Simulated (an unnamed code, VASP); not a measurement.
## One calculation of CaBrCl, two programs

```
Ca Cl Br
1.0
     4.34548    0.00000    0.00000
    -2.17274    3.58409    0.00000
     0.00000    0.00000   32.00000
Ca Cl Br
1 1 1
Cartesian
  0.0000 0.0000 16.0825
  0.0000 2.3894 17.4596
  2.1727 1.1947 14.4579
```

Change from the starting cell: strain along x +0.050, atoms relaxed.

Alike in both runs: task relaxation of the atoms; functional PBE; dispersion D3(BJ); k mesh 6 × 6 × 1; occupations gaussian, width 0.02 eV; no spin polarisation.

|  | VASP | unnamed code |
| --- | --- | --- |
| version | VASP 6.6.1 | unnamed code |
| potentials or method | VASP PAW PBE potentials, release 64 (Ca_sv, Cl, Br) | scalar-relativistic, plane waves, PAW |
| plane-wave cutoff (eV) | 520 | 420 |
| valence electrons in the cell | 24 | 24 |

```csv
,VASP,unnamed code,unnamed code less VASP
"gap on the k mesh at the Fermi level, each at its own relaxed structure (eV)",5.19,5.19,+0.004
energy change over the relaxation (meV/atom),-3,-4,-0.5
```

The unnamed code warned: «stress_scf_threshold_loose».

How long it took:

- unnamed code: 91 s of wall time on 1 thread (processor not recorded), started by `dft run input.yaml --threads 1 --pin off --max-ram 3072MiB --backend cpu --events-out ev --progress --plain --runs-dir out`.

Each run was timed once on a host shared with other jobs, which can slow it. The unnamed code's time covers its whole relaxation, of 7 steps. The unnamed code was a development build. These times show the scale of the cost.
